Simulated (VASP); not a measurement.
Output of a VASP run:

**OSZICAR**
```
       N       E                     dE             d eps       ncg     rms          rms(c)
DAV:   1     0.478252102237E+02    0.47825E+02   -0.46028E+03  1070   0.113E+03
DAV:   2    -0.522314983668E+01   -0.53048E+02   -0.51132E+02  1406   0.171E+02
DAV:   3    -0.739833874974E+01   -0.21752E+01   -0.21724E+01  1331   0.414E+01
DAV:   4    -0.745102932617E+01   -0.52691E-01   -0.52619E-01  1654   0.624E+00
DAV:   5    -0.745162156372E+01   -0.59224E-03   -0.59222E-03  1356   0.621E-01    0.237E+00
DAV:   6    -0.738036237276E+01    0.71259E-01   -0.17790E-01  1230   0.242E+00    0.171E+00
DAV:   7    -0.738151757523E+01   -0.11552E-02   -0.57634E-02  1549   0.158E+00    0.921E-01
DAV:   8    -0.738580509836E+01   -0.42875E-02   -0.90170E-03  1169   0.825E-01    0.144E-01
DAV:   9    -0.738579391871E+01    0.11180E-04   -0.30779E-04  1394   0.160E-01    0.449E-02
DAV:  10    -0.738587272866E+01   -0.78810E-04   -0.11583E-04  1177   0.973E-02    0.231E-02
DAV:  11    -0.738587446198E+01   -0.17333E-05   -0.61233E-06  1584   0.225E-02    0.456E-03
DAV:  12    -0.738587498171E+01   -0.51973E-06   -0.41048E-07  1202   0.561E-03    0.421E-03
DAV:  13    -0.738587477934E+01    0.20237E-06   -0.17817E-07   954   0.345E-03    0.352E-04
DAV:  14    -0.738587477559E+01    0.37568E-08   -0.98275E-09   613   0.104E-03
   1 F= -.73858748E+01 E0= -.73858748E+01  d E =-.128409E-16
```

File OUTCAR:
```
------------------------ aborting loop because EDIFF is reached ----------------------------------------
  FORCE on cell =-STRESS in cart. coord.  units (eV):
  Direction    XX          YY          ZZ          XY          YZ          ZX
  --------------------------------------------------------------------------------------
  Total       -0.0353272     -0.0036509     -0.0036509      0.0000000      0.0000000     -0.0000000
  in kB       -1.6589179     -0.1714396     -0.1714396      0.0000000      0.0000000     -0.0000000
  external PRESSURE =      -0.6672657 kB  Pullay stress =       0.0000000 kB
  volume of cell :       34.12
      direct lattice vectors                 reciprocal lattice vectors
     0.000000000  2.570000000  2.570000000    -0.193584606  0.194552529  0.194552529
     2.582850000  0.000000000  2.570000000     0.193584606 -0.194552529  0.194552529
     2.582850000  2.570000000  0.000000000     0.193584606  0.194552529 -0.194552529
  FREE ENERGIE OF THE ION-ELECTRON SYSTEM (eV)
  ---------------------------------------------------
  free  energy   TOTEN  =        -7.3858747756 eV

  energy  without entropy=       -7.3858747756  energy(sigma->0) =       -7.38587478
```
(Selected blocks of OUTCAR.)

### POSCAR
```
LiCl
1
    0.0000000000     2.5700000000     2.5700000000
    2.5828500000     0.0000000000     2.5700000000
    2.5828500000     2.5700000000     0.0000000000
Li Cl
1 1
Direct
  0.0000000000   0.0000000000   0.0000000000
  0.5000000000   0.5000000000   0.5000000000
```

Problem. Reconstruct the remaining input files.

Solution. Several could match; the one computed here: the input of the run itself, PBE GGA, plane waves, VASP's PBE PAW potentials (set 64).

### INCAR
```
SYSTEM = LiCl
PREC = Accurate; ENCUT = 600; LREAL = .FALSE.
LASPH = .TRUE.
EDIFF = 1E-7; NELM = 100; ALGO = Normal
ISMEAR = 0; SIGMA = 0.05
GGA = PE
ISIF = 2
LWAVE = .FALSE.; LCHARG = .FALSE.
```

### KPOINTS
```
Automatic mesh
0
Gamma
  8 8 8
0 0 0
```

POTCAR, in this order: Li_sv Cl (PBE.64 set). Program: vasp_std.

The compound is LiCl in the rock salt structure. This cell was strained or had an atom moved on purpose.
